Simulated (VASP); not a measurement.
Method: PBEsol GGA, VASP's PBE PAW potentials (set 64) (plane waves; VASP 6.6.1).

A VASP calculation is set up with these files.

**INCAR**
```
SYSTEM = Ge
PREC = Accurate; ENCUT = 400; LREAL = .False.
LASPH = .True.
EDIFF = 1E-6; NELM = 100; ALGO = Normal
LMAXMIX = 4
ISMEAR = 0; SIGMA = 0.05
GGA = PS
ISIF = 2
LWAVE = .True.; LCHARG = .False.; LORBIT = 11
```

### KPOINTS
```
Automatic mesh
0
Gamma
4 6 6
0 0 0
```

**POSCAR**
```
Ge
1.0
  5.4954824762   0.0000000000   0.0000000000
  0.0000000000   4.0321531400   0.0000000000
  0.0000000000   0.0000000000   4.0595205038
Ge
4
Direct
  0.0004684531   0.0000000000   0.0000000000
  0.2495315469   0.0000000000   0.5000000000
  0.5004684531   0.5000000000   0.5000000000
  0.7495315469   0.5000000000   0.0000000000
```

KPOINTS_OPT:
```
k-points along high-symmetry lines
15
Line-mode
Reciprocal
  0.000000   0.000000   0.000000 ! GAMMA
  0.500000   0.500000   0.000000 ! S

  0.000000   0.000000   0.000000 ! GAMMA
  0.000000   0.000000   0.500000 ! Z

  0.000000   0.000000   0.000000 ! GAMMA
  0.500000   0.000000   0.000000 ! X

  0.000000   0.000000   0.000000 ! GAMMA
  0.000000   0.500000   0.000000 ! Y

  0.000000   0.000000   0.000000 ! GAMMA
  0.500000   0.000000   0.500000 ! U

  0.000000   0.000000   0.000000 ! GAMMA
  0.000000   0.500000   0.500000 ! T

  0.500000   0.500000   0.000000 ! S
  0.500000   0.500000   0.500000 ! R

  0.000000   0.000000   0.500000 ! Z
  0.500000   0.500000   0.500000 ! R
```

POTCAR, in this order: Ge_d (PBE.64 set). Program: vasp_std.

The run wrote:

File OUTCAR:
```
 ion  position               nearest neighbor table
   1  0.000  0.000  0.000-   4 2.44   4 2.44   2 2.45   2 2.45
   2  0.250  0.000  0.500-   3 2.44   3 2.44   1 2.45   1 2.45
   3  0.500  0.500  0.500-   2 2.44   2 2.44   4 2.45   4 2.45
   4  0.750  0.500  0.000-   1 2.44   1 2.44   3 2.45   3 2.45
  LATTYP: Found a simple orthorhombic cell.
 ALAT       =     4.0321531400
 B/A-ratio  =     1.0067872828
 C/A-ratio  =     1.3629151189
 Subroutine PRICEL returns following result:
  LATTYP: Found a body centered orthorhombic cell.
 ALAT       =     4.0321531400
 B/A-ratio  =     1.0067872828
 C/A-ratio  =     1.3629151189
 Subroutine GETGRP returns: Found  8 space group operations
The static configuration has the point symmetry C_2v.
 The point group associated with its full space group is D_2h.
The dynamic configuration has the point symmetry C_2v.
 Subroutine INISYM returns: Found  8 space group operations
 Subroutine IBZKPT returns following result:
 Found     48 irreducible k-points:

 Following reciprocal coordinates:
            Coordinates               Weight
  0.000000  0.000000  0.000000      1.000000
  0.250000  0.000000  0.000000      2.000000
  0.500000  0.000000  0.000000      1.000000
  0.000000  0.166667  0.000000      2.000000
  0.250000  0.166667  0.000000      4.000000
  0.500000  0.166667  0.000000      2.000000
  0.000000  0.333333  0.000000      2.000000
  0.250000  0.333333  0.000000      4.000000
  0.500000  0.333333  0.000000      2.000000
  0.000000  0.500000  0.000000      1.000000
  0.250000  0.500000  0.000000      2.000000
  0.500000  0.500000  0.000000      1.000000
  0.000000  0.000000  0.166667      2.000000
  0.250000  0.000000  0.166667      4.000000
  0.500000  0.000000  0.166667      2.000000
  0.000000  0.166667  0.166667      4.000000
...
```

**OSZICAR**
```
       N       E                     dE             d eps       ncg     rms          rms(c)
DAV:   1     0.455210881153E+03    0.45521E+03   -0.25306E+04  3504   0.410E+03
DAV:   2     0.568160190032E+02   -0.39839E+03   -0.39285E+03  3168   0.762E+02
DAV:   3    -0.165968349741E+02   -0.73413E+02   -0.72893E+02  3650   0.204E+02
DAV:   4    -0.199341657159E+02   -0.33373E+01   -0.33324E+01  3489   0.536E+01
DAV:   5    -0.200039439004E+02   -0.69778E-01   -0.69759E-01  3745   0.836E+00    0.467E+00
DAV:   6    -0.198000784154E+02    0.20387E+00   -0.99391E-02  3871   0.299E+00    0.267E+00
DAV:   7    -0.196945976186E+02    0.10548E+00   -0.15697E-01  3402   0.301E+00    0.207E-01
DAV:   8    -0.196970470011E+02   -0.24494E-02   -0.18073E-02  3691   0.153E+00    0.967E-02
DAV:   9    -0.196974139054E+02   -0.36690E-03   -0.40819E-04  3917   0.129E-01    0.310E-02
DAV:  10    -0.196974498870E+02   -0.35982E-04   -0.74819E-05  4051   0.107E-01    0.868E-03
DAV:  11    -0.196974536187E+02   -0.37316E-05   -0.72964E-06  2971   0.204E-02    0.222E-03
DAV:  12    -0.196974537592E+02   -0.14054E-06   -0.53597E-07  2390   0.825E-03
   1 F= -.19697454E+02 E0= -.19697215E+02  d E =-.477711E-03
       N       E                     dE             ncg
       N       E                     dE             ncg
       N       E                     dE             ncg
```

### OUTCAR
```
------------------------ aborting loop because EDIFF is reached ----------------------------------------
  FORCE on cell =-STRESS in cart. coord.  units (eV):
  Direction    XX          YY          ZZ          XY          YZ          ZX
  --------------------------------------------------------------------------------------
  Total        1.1904717      0.2329968     -0.1792614      0.0000000      0.0000000      0.0000000
  in kB       21.2037212      4.1499503     -3.1928596      0.0000000      0.0000000      0.0000000
  external PRESSURE =       7.3869373 kB  Pullay stress =       0.0000000 kB
  volume of cell :       89.95
      direct lattice vectors                 reciprocal lattice vectors
     5.495482476  0.000000000  0.000000000     0.181967644  0.000000000  0.000000000
     0.000000000  4.032153140  0.000000000     0.000000000  0.248006453  0.000000000
     0.000000000  0.000000000  4.059520504     0.000000000  0.000000000  0.246334511
 POSITION                                       TOTAL-FORCE (eV/Angst)
 -----------------------------------------------------------------------------------
      0.00257      0.00000      0.00000         0.007797      0.000000      0.000000
      1.37130      0.00000      2.02976        -0.007797      0.000000     -0.000000
      2.75032      2.01608      2.02976         0.007797     -0.000000      0.000000
      4.11904      2.01608      0.00000        -0.007797     -0.000000     -0.000000
 -----------------------------------------------------------------------------------
    total drift:                                0.000000     -0.000000     -0.000000
  FREE ENERGIE OF THE ION-ELECTRON SYSTEM (eV)
  ---------------------------------------------------
  free  energy   TOTEN  =       -19.6974537592 eV

  energy  without entropy=      -19.6969760485  energy(sigma->0) =      -19.69721490

 total charge

# of ion       s       p       d       tot
------------------------------------------
    1        1.129   1.265  10.025  12.418
    2        1.129   1.265  10.025  12.418
    3        1.129   1.265  10.025  12.418
    4        1.129   1.265  10.025  12.418
--------------------------------------------------
tot          4.515   5.059  40.098  49.671
```
(Selected blocks of OUTCAR.)

The compound is Ge in the diamond structure. This cell is bulk Ge without vacuum, strained away from cubic: it is compressed along a, the cubic [001] axis, relative to b and c.
